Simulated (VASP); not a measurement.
```
Ag
1.0
    0.00000     2.07058     2.07058
    2.07058     0.00000     2.07058
    2.07058     2.07058     0.00000
Ag
1
Cartesian
  0.00000   0.00000   0.00000
```

All values below come from PBE GGA, VASP's PBE PAW potentials (set 64) (plane waves; VASP). Run with 480 eV cut-off, 14×14×14 Γ-centred mesh, first-order Methfessel-Paxton smearing of 0.10 eV, potentials Ag.

Each row applies one change to this cell, which was relaxed at other settings and keeps the small stress of the first row; at a fixed cut-off the stress holds a Pulay part, so it need not integrate to ΔE exactly. Stress is in GPa, positive when the cell is compressed.

```csv
change,ΔE (meV/atom),σxx,σyy,σzz,"largest shear component, with its sign (GPa)",largest force (eV/Å)
none,0.0,0.41,0.41,0.41,0.00,0.000
isotropic strain of -1.5 %,12.8,5.09,5.09,5.09,0.00,0.000
biaxial strain of +1.5 % in the yz plane,2.9,-1.86,-2.15,-2.15,0.00,0.000
uniaxial strain of -3.0 % along z,7.4,3.26,3.26,4.11,0.00,0.000
uniaxial strain of +1.0 % along z,0.0,-0.39,-0.39,-0.58,0.00,0.000
isotropic strain of +2.0 %,13.6,-4.20,-4.20,-4.20,0.00,0.000
```

Failed runs are left out, and for metals the shear rows, which the mesh's noise covers.

The compound is Ag in the fcc structure.
